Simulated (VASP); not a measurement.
A convergence study with VASP on MgTe (zinc blende): one setting is varied, all else stays as given below, so the limit is that of these other settings.

```xyz
2
Lattice="0.0000 3.2100 3.2100 3.2100 0.0000 3.2100 3.2100 3.2100 0.0000" Properties=species:S:1:pos:R:3 pbc="T T T"
Mg     0.0000     0.0000     0.0000
Te     1.6050     1.6050     1.6050
```

Computed with PBE GGA, VASP's PBE PAW potentials (set 64) (plane waves; VASP). The tightest run used: 550 eV cut-off, 16×16×16 Γ-centred mesh, tetrahedra with Blöchl corrections, potentials Mg Te.

Gaps are read on the run's mesh, which can miss a band edge.

```json
[
 {"setting": "3×3×3 mesh", "E (eV/atom)": "-3.1208", "pressure (GPa)": "2.10", "gap on the mesh (eV)": "2.486", "irreducible k-points": "4"},
 {"setting": "4×4×4 mesh", "E (eV/atom)": "-3.1808", "pressure (GPa)": "1.65", "gap on the mesh (eV)": "2.498", "irreducible k-points": "8"},
 {"setting": "5×5×5 mesh", "E (eV/atom)": "-3.1923", "pressure (GPa)": "1.55", "gap on the mesh (eV)": "2.502", "irreducible k-points": "10"}
]
```

### Question
These are the cheaper rows. Estimate the results at 16×16×16 mesh, and how far the last row shown lies from them.

### Answer

```csv
quantity,tightest run,last row shown is off by
E (eV/atom),-3.1957,0.0034
pressure (GPa),1.52,0.03
gap on the mesh (eV),2.503,-0.001
```

The compound is MgTe in the zinc blende structure, whereas wurtzite is the usual form. The cell was not relaxed at this level.
